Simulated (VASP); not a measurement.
The input files of a VASP run:

**INCAR**
```
SYSTEM = TlBr
PREC = Accurate
ENCUT = 400
EDIFF = 1E-6
NELM = 60
ALGO = VeryFast
LREAL = .FALSE.
LASPH = .TRUE.
ISMEAR = 0
SIGMA = 0.05
GGA = PE
LMAXMIX = 4
LWAVE = .FALSE.
LCHARG = .FALSE.
ISIF = 2
NELMDL = -1
```

**POSCAR**
```
TlBr
1
    3.9900000000     0.0000000000     0.0000000000
    0.0000000000     3.9900000000     0.0000000000
    0.0000000000     0.0000000000     3.9900000000
Tl Br
1 1
Direct
  0.0000000000   0.0000000000   0.0000000000
  0.5000000000   0.5000000000   0.5000000000
```

File KPOINTS:
```
Automatic mesh
0
Gamma
5 5 5
0 0 0
```

POTCAR, in this order: Tl_d Br (PBE.64 set). Program: vasp_std.

Output of the run:

**standard output**
```
...
RMM:  21     0.102200941448E+04    0.21018E+00    0.14280E+00   558   0.534E+01    0.207E+01
RMM:  22     0.102218344354E+04    0.17403E+00    0.15200E+00   560   0.520E+01    0.213E+01
RMM:  23     0.102233065448E+04    0.14721E+00    0.10671E+00   560   0.506E+01    0.172E+01
RMM:  24     0.102246207224E+04    0.13142E+00    0.15387E+00   560   0.494E+01    0.185E+01
RMM:  25     0.102268164173E+04    0.21957E+00    0.84608E-01   552   0.485E+01    0.144E+01
RMM:  26     0.102280142503E+04    0.11978E+00    0.81327E-01   555   0.474E+01    0.132E+01
RMM:  27     0.102299593278E+04    0.19451E+00    0.16181E+00   560   0.463E+01    0.118E+01
RMM:  28     0.102316820202E+04    0.17227E+00    0.14393E+00   556   0.455E+01    0.898E+00
RMM:  29     0.102329391454E+04    0.12571E+00    0.11005E+00   558   0.445E+01    0.722E+00
RMM:  30     0.102339594755E+04    0.10203E+00    0.95698E-01   560   0.436E+01    0.612E+00
RMM:  31     0.102343444180E+04    0.38494E-01    0.22035E-01   560   0.428E+01    0.956E+00
RMM:  32     0.102343933358E+04    0.48918E-02    0.12753E-01   560   0.420E+01    0.172E+01
RMM:  33     0.102336751457E+04   -0.71819E-01   -0.81824E-01   552   0.413E+01    0.212E+01
RMM:  34     0.102333972382E+04   -0.27791E-01   -0.30160E-01   559   0.406E+01    0.233E+01
RMM:  35     0.102326299346E+04   -0.76730E-01   -0.79160E-01   556   0.401E+01    0.296E+01
RMM:  36     0.102321531844E+04   -0.47675E-01   -0.47459E-01   560   0.394E+01    0.315E+01
RMM:  37     0.102310964618E+04   -0.10567E+00   -0.99332E-01   560   0.389E+01    0.339E+01
RMM:  38     0.102307627982E+04   -0.33366E-01   -0.37355E-01   560   0.382E+01    0.377E+01
RMM:  39     0.102298492369E+04   -0.91356E-01   -0.91166E-01   560   0.377E+01    0.387E+01
RMM:  40     0.102288233174E+04   -0.10259E+00   -0.32515E-01   560   0.371E+01    0.375E+01
RMM:  41     0.102267704284E+04   -0.20529E+00   -0.20218E+00   560   0.368E+01    0.382E+01
RMM:  42     0.102254530239E+04   -0.13174E+00   -0.14267E+00   560   0.362E+01    0.391E+01
RMM:  43     0.102238079079E+04   -0.16451E+00   -0.17335E+00   560   0.358E+01    0.396E+01
RMM:  44     0.102227500453E+04   -0.10579E+00   -0.11219E+00   556   0.352E+01    0.401E+01
RMM:  45     0.102212979594E+04   -0.14521E+00   -0.14494E+00   560   0.348E+01    0.412E+01
RMM:  46     0.102202966979E+04   -0.10013E+00   -0.99463E-01   559   0.344E+01    0.426E+01
RMM:  47     0.102198631666E+04   -0.43353E-01   -0.59203E-01   548   0.341E+01    0.451E+01
RMM:  48     0.102189294113E+04   -0.93376E-01   -0.98401E-01   553   0.336E+01    0.433E+01
RMM:  49     0.102177881625E+04   -0.11412E+00   -0.11401E+00   560   0.332E+01    0.445E+01
RMM:  50     0.102169478909E+04   -0.84027E-01   -0.83047E-01   558   0.328E+01    0.462E+01
RMM:  51     0.102159146626E+04   -0.10332E+00   -0.10302E+00   560   0.324E+01    0.472E+01
RMM:  52     0.102150257501E+04   -0.88891E-01   -0.96492E-01   548   0.321E+01    0.412E+01
RMM:  53     0.102138671084E+04   -0.11586E+00   -0.11420E+00   556   0.317E+01    0.420E+01
RMM:  54     0.102132829228E+04   -0.58419E-01   -0.56777E-01   556   0.314E+01    0.441E+01
RMM:  55     0.102124782369E+04   -0.80469E-01   -0.80295E-01   560   0.311E+01    0.452E+01
RMM:  56     0.102121545377E+04   -0.32370E-01   -0.33976E-01   560   0.307E+01    0.457E+01
RMM:  57     0.102116039306E+04   -0.55061E-01   -0.27373E-01   542   0.305E+01    0.479E+01
RMM:  58     0.102114001472E+04   -0.20378E-01    0.13312E-02   554   0.302E+01    0.501E+01
RMM:  59     0.102115555867E+04    0.15544E-01    0.24042E-02   560   0.299E+01    0.499E+01
RMM:  60     0.102119886708E+04    0.43308E-01    0.10698E-01   550   0.296E+01

 -----------------------------------------------------------------------------
|                                                                             |
|           W    W    AA    RRRRR   N    N  II  N    N   GGGG   !!!           |
|           W    W   A  A   R    R  NN   N  II  NN   N  G    G  !!!           |
|           W    W  A    A  R    R  N N  N  II  N N  N  G       !!!           |
|           W WW W  AAAAAA  RRRRR   N  N N  II  N  N N  G  GGG   !            |
|           WW  WW  A    A  R   R   N   NN  II  N   NN  G    G                |
|           W    W  A    A  R    R  N    N  II  N    N   GGGG   !!!           |
|                                                                             |
|     The electronic self-consistency was not achieved in the given           |
|     number of steps (NELM). The forces and other quantities evaluated       |
|     might not be reliable so examine the results carefully. If you find     |
|     spurious results, we suggest increasing NELM, if you were close to      |
|     convergence or switching to a different ALGO or adjusting the           |
|     density mixing parameters otherwise.                                    |
|                                                                             |
 -----------------------------------------------------------------------------

   1 F= 0.10211989E+04 E0= 0.10212016E+04  d E =-.541622E-02
```

OUTCAR:
```
------------------------ aborting loop EDIFF was not reached (unconverged)  ----------------------------
  FORCE on cell =-STRESS in cart. coord.  units (eV):
  Direction    XX          YY          ZZ          XY          YZ          ZX
  --------------------------------------------------------------------------------------
  Total      351.4220451    351.4220451    351.4220451     -0.0000000      0.0000000      0.0000000
  in kB     8863.8193682   8863.8193682   8863.8193682     -0.0000000      0.0000000      0.0000000
  external PRESSURE =    8863.8193682 kB  Pullay stress =       0.0000000 kB
  volume of cell :       63.52
      direct lattice vectors                 reciprocal lattice vectors
     3.990000000  0.000000000  0.000000000     0.250626566  0.000000000  0.000000000
     0.000000000  3.990000000  0.000000000     0.000000000  0.250626566  0.000000000
     0.000000000  0.000000000  3.990000000     0.000000000  0.000000000  0.250626566
  FREE ENERGIE OF THE ION-ELECTRON SYSTEM (eV)
  ---------------------------------------------------
  free  energy   TOTEN  =      1021.1988670823 eV

  energy  without entropy=     1021.2042833023  energy(sigma->0) =     1021.20157519
```
(Selected blocks of OUTCAR.)

Q: From input and log, find the fault in this run and mend it.

A: The cause: ALGO = VeryFast starts from random orbitals with almost no delay (NELMDL = -1). The run did not converge; its last values are not results. Against the sound run, the energy per atom (σ→0) increases by 513.369 eV/atom; the pressure increases by 885.43 GPa; the band gap decreases by 2.63 eV. To mend it, set ALGO = Normal, remove NELMDL.

The mended run (PBE GGA, plane waves, VASP's PBE PAW potentials (set 64)) converges, and its OSZICAR ends with
```
   1 F= -.55358628E+01 E0= -.55358628E+01  d E =-.289048E-11
```

The compound is TlBr in the CsCl type structure. The cell was not relaxed at this level.
